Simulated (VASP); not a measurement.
Computed with PBE GGA, VASP's PBE PAW potentials (set 64) (plane waves; VASP).

Input for VASP

**POSCAR**
```
EuS
1
    0.0000000000     2.9006440000     3.0296430000
    2.8957010000     0.0000000000     3.0296430000
    2.8957010000     2.9006440000     0.0000000000
Eu S
1 1
Direct
  0.0000000000   0.0000000000   0.0000000000
  0.4855060000   0.5144940000   0.5144940000
```

KPOINTS:
```
Automatic mesh
0
gamma
 7 7 7
```

### INCAR
```
SYSTEM = EuS
PREC = Accurate
ENCUT = 400
EDIFF = 1E-6
NELM = 100
ALGO = Normal
LREAL = .FALSE.
LASPH = .TRUE.
ISMEAR = 0
SIGMA = 0.05
GGA = PE
LMAXMIX = 6
LWAVE = .FALSE.
LCHARG = .FALSE.
ISIF = 2
```

POTCAR, in this order: Eu_2 S (PBE.64 set). Program: vasp_std.

The 4f electrons are frozen in the core of the lanthanide potential, so 4f levels, which can set the real gap, and their magnetism are missing.

Q: Predict the energy per atom (σ→0).

A: 
| Property | Result |
|---|---|
| energy per atom (σ→0) | -511.4 kJ/mol of atoms |

OSZICAR:
```
...
DAV:   6    -0.105836854473E+02    0.30774E+00   -0.91202E-01  2248   0.576E+00    0.967E+00
DAV:   7    -0.105973825280E+02   -0.13697E-01   -0.18732E-01  2368   0.289E+00    0.317E+00
DAV:   8    -0.105997865592E+02   -0.24040E-02   -0.26105E-02  2264   0.112E+00    0.147E-01
DAV:   9    -0.106001267171E+02   -0.34016E-03   -0.84000E-04  1836   0.243E-01    0.116E-01
DAV:  10    -0.106004557008E+02   -0.32898E-03   -0.46230E-04  1949   0.168E-01    0.729E-02
DAV:  11    -0.106004532632E+02    0.24376E-05   -0.83363E-05  2253   0.603E-02    0.273E-02
DAV:  12    -0.106004539283E+02   -0.66512E-06   -0.39449E-06  1927   0.164E-02
   1 F= -.10600454E+02 E0= -.10600454E+02  d E =-.406033E-11
```

The compound is EuS in the rock salt structure. The cell was not relaxed at this level: it is strained from cubic to orthorhombic, and atoms are displaced from their ideal sites.
